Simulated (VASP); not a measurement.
Computed with PBE GGA with D4 dispersion, VASP's PBE PAW potentials (set 64) (plane waves; VASP).

A VASP calculation is set up with these files.

POSCAR:
```
Be2C
1
   -0.0000000000     2.1481636956     2.1481636956
    2.1481636956     0.0000000000     2.1481636956
    2.1481636956     2.1481636956     0.0000000000
Be C
2 1
Direct
  0.2500000000   0.2500000000   0.2500000000
  0.7500000000   0.7500000000   0.7500000000
  1.0000000000   0.0000000000   0.0000000000
```

INCAR:
```
SYSTEM = Be2C
PREC = Accurate
ENCUT = 520
EDIFF = 1E-6
NELM = 100
ALGO = Normal
LREAL = .FALSE.
LASPH = .TRUE.
ISMEAR = 0
SIGMA = 0.05
GGA = PE
IVDW = 13
LWAVE = .FALSE.
LCHARG = .FALSE.
IBRION = 2
ISIF = 3
NSW = 60
EDIFFG = -0.02
```

File KPOINTS:
```
Automatic mesh
0
Gamma
8 8 8
0 0 0
```

POTCAR, in this order: Be C (PBE.64 set). Program: vasp_std.

Output of the run:

File OUTCAR:
```
 ion  position               nearest neighbor table
   1  0.250  0.250  0.250-   3 1.86   3 1.86   3 1.86   3 1.86   2 2.15   2 2.15   2 2.15   2 2.15
                             2 2.15   2 2.15
   2  0.750  0.750  0.750-   3 1.86   3 1.86   3 1.86   3 1.86   1 2.15   1 2.15   1 2.15   1 2.15
                             1 2.15   1 2.15
   3  0.000  0.000  0.000-   2 1.86   2 1.86   2 1.86   1 1.86   2 1.86   1 1.86   1 1.86   1 1.86
  LATTYP: Found a face centered cubic cell.
 ALAT       =     4.2963273912
 Subroutine PRICEL returns:
 Original cell was already a primitive cell.
 Subroutine GETGRP returns: Found 48 space group operations
The static configuration has the point symmetry O_h .
The dynamic configuration has the point symmetry O_h .
 Subroutine INISYM returns: Found 48 space group operations
 Subroutine IBZKPT returns following result:
 Found     29 irreducible k-points:

 Following reciprocal coordinates:
            Coordinates               Weight
  0.000000  0.000000  0.000000      1.000000
  0.125000  0.000000  0.000000      8.000000
  0.250000  0.000000  0.000000      8.000000
  0.375000  0.000000  0.000000      8.000000
  0.500000  0.000000  0.000000      4.000000
  0.125000  0.125000  0.000000      6.000000
  0.250000  0.125000  0.000000     24.000000
  0.375000  0.125000  0.000000     24.000000
  0.500000  0.125000  0.000000     24.000000
 -0.375000  0.125000  0.000000     24.000000
 -0.250000  0.125000  0.000000     24.000000
 -0.125000  0.125000  0.000000     12.000000
  0.250000  0.250000  0.000000      6.000000
  0.375000  0.250000  0.000000     24.000000
  0.500000  0.250000  0.000000     24.000000
 -0.375000  0.250000  0.000000     24.000000
 -0.250000  0.250000  0.000000     12.000000
  0.375000  0.375000  0.000000      6.000000
  0.500000  0.375000  0.000000     24.000000
 -0.375000  0.375000  0.000000     12.000000
  0.500000  0.500000  0.000000      3.000000
  0.375000  0.250000  0.125000     24.000000
  0.500000  0.250000  0.125000     48.000000
 -0.375000  0.250000  0.125000     24.000000
  0.500000  0.375000  0.125000     24.000000
 -0.375000  0.375000  0.125000     48.000000
 -0.250000  0.375000  0.125000     24.000000
 -0.375000  0.500000  0.125000     12.000000
 -0.250000  0.500000  0.250000      6.000000
   k-points           NKPTS =     29   k-points in BZ     NKDIM =     29   number of bands    NBANDS=      8
   number of dos      NEDOS =    301   number of ions     NIONS =      3
   total plane-waves  NPLWV =  13824
   dimension x,y,z NGX =    24 NGY =   24 NGZ =   24
   dimension x,y,z NGXF=    48 NGYF=   48 NGZF=   48
   ions per type =               2   1
   PREC   = accura    normal or accurate (medium, high low for compatibility)
   ISTART =      0    job   : 0-new  1-cont  2-samecut
   ICHARG =      2    charge: 1-file 2-atom 10-const
   ISPIN  =      1    spin polarized calculation?
   LNONCOLLINEAR =      F non collinear calculations
   LSORBIT =      F    spin-orbit coupling
   INIWAV =      1    electr: 0-lowe 1-rand  2-diag
   ENCUT  =  520.0 eV  38.22 Ry    6.18 a.u.   5.65  5.65  5.65*2*pi/ulx,y,z
   NELM   =    100;   NELMIN=  2; NELMDL= -5     # of ELM steps
   EDIFF  = 0.1E-05   stopping-criterion for ELM
   LREAL  =      F    real-space projection
   NLSPLINE    = F    spline interpolate recip. space projectors
   LMAXMIX     =    2 max onsite mixed and CHGCAR
   VOSKOWN=      0    Vosko Wilk Nusair interpolation
   EDIFFG = -.2E-01   stopping-criterion for IOM
   NSW    =     60    number of steps for IOM
   NBLOCK =      1;   KBLOCK =     60    inner block; outer block
   IBRION =      2    ionic relax: 0-MD 1-quasi-New 2-CG
   NFREE  =      1    steps in history (QN), initial steepest desc. (CG)
   ISIF   =      3    stress and relaxation
   ISYM   =      2    0-nonsym 1-usesym 2-fastsym
...
```

### OSZICAR
```
       N       E                     dE             d eps       ncg     rms          rms(c)
DAV:   1     0.511354621989E+01    0.51135E+01   -0.42417E+03   464   0.939E+02
DAV:   2    -0.182338227203E+02   -0.23347E+02   -0.21749E+02   736   0.126E+02
DAV:   3    -0.185791652194E+02   -0.34534E+00   -0.34534E+00   584   0.167E+01
DAV:   4    -0.185802485348E+02   -0.10833E-02   -0.10833E-02   720   0.960E-01
DAV:   5    -0.185802488924E+02   -0.35755E-06   -0.35755E-06   568   0.148E-02    0.542E+00
DAV:   6    -0.175180756970E+02    0.10622E+01   -0.41250E+00   512   0.115E+01    0.220E+00
DAV:   7    -0.174570741691E+02    0.61002E-01   -0.16386E-01   640   0.324E+00    0.128E+00
DAV:   8    -0.174475230509E+02    0.95511E-02   -0.10287E-02   464   0.153E+00    0.143E-01
DAV:   9    -0.174475637749E+02   -0.40724E-04   -0.58225E-05   760   0.740E-02    0.113E-01
DAV:  10    -0.174476077394E+02   -0.43964E-04   -0.12614E-04   520   0.101E-01    0.119E-02
DAV:  11    -0.174476039141E+02    0.38253E-05   -0.34082E-05   544   0.333E-02    0.257E-03
DAV:  12    -0.174476038094E+02    0.10474E-06   -0.97846E-07   360   0.923E-03
   1 F= -.17943470E+02 E0= -.17943470E+02  d E =-.179435E+02
       N       E                     dE             d eps       ncg     rms          rms(c)
DAV:   1    -0.174519433147E+02   -0.43394E-02   -0.13537E-02   560   0.110E+00    0.126E-01
DAV:   2    -0.174514983939E+02    0.44492E-03   -0.17626E-03   472   0.268E-01    0.342E-02
DAV:   3    -0.174514798672E+02    0.18527E-04   -0.11921E-04   616   0.850E-02    0.103E-02
DAV:   4    -0.174514753519E+02    0.45153E-05   -0.33937E-06   464   0.149E-02    0.267E-03
DAV:   5    -0.174514747571E+02    0.59481E-06   -0.66280E-07   256   0.562E-03
   2 F= -.17943867E+02 E0= -.17943867E+02  d E =-.397136E-03
```

File OUTCAR:
```
------------------------ aborting loop because EDIFF is reached ----------------------------------------
  Edisp (eV):   -0.49239
  FORCE on cell =-STRESS in cart. coord.  units (eV):
  Direction    XX          YY          ZZ          XY          YZ          ZX
  --------------------------------------------------------------------------------------
  Total      -0.03781    -0.03781    -0.03781    -0.00000    -0.00000     0.00000
  in kB      -3.03363    -3.03363    -3.03363    -0.00000    -0.00000     0.00000
  external pressure =       -3.03 kB  Pullay stress =        0.00 kB
  volume of cell :       19.97
      direct lattice vectors                 reciprocal lattice vectors
     0.000000000  2.153361452  2.153361452    -0.232195110  0.232195110  0.232195110
     2.153361452  0.000000000  2.153361452     0.232195110 -0.232195110  0.232195110
     2.153361452  2.153361452 -0.000000000     0.232195110  0.232195110 -0.232195110
  FREE ENERGIE OF THE ION-ELECTRON SYSTEM (eV)
  ---------------------------------------------------
  free  energy   TOTEN  =       -17.9438674506 eV

  energy  without entropy=      -17.9438674506  energy(sigma->0) =      -17.94386745

 reached required accuracy - stopping structural energy minimisation
```
(Selected blocks of OUTCAR.)

**CONTCAR**
```
Be2C
   1.00000000000000
     0.0000000000000000    2.1533614515644448    2.1533614515644448
     2.1533614515644448    0.0000000000000000    2.1533614515644448
     2.1533614515644448    2.1533614515644448   -0.0000000000000000
  Be              C
     2     1
Direct
     0.2500000000000000    0.2500000000000000    0.2500000000000000
     0.7500000000000000    0.7500000000000000    0.7500000000000000
     0.0000000000000000    1.0000000000000000    0.0000000000000000
```

The compound is Be2C in the antifluorite structure. This run relaxes it. Symmetry was kept, so distortions that lower it aren't found. The start is the result of an earlier pass.
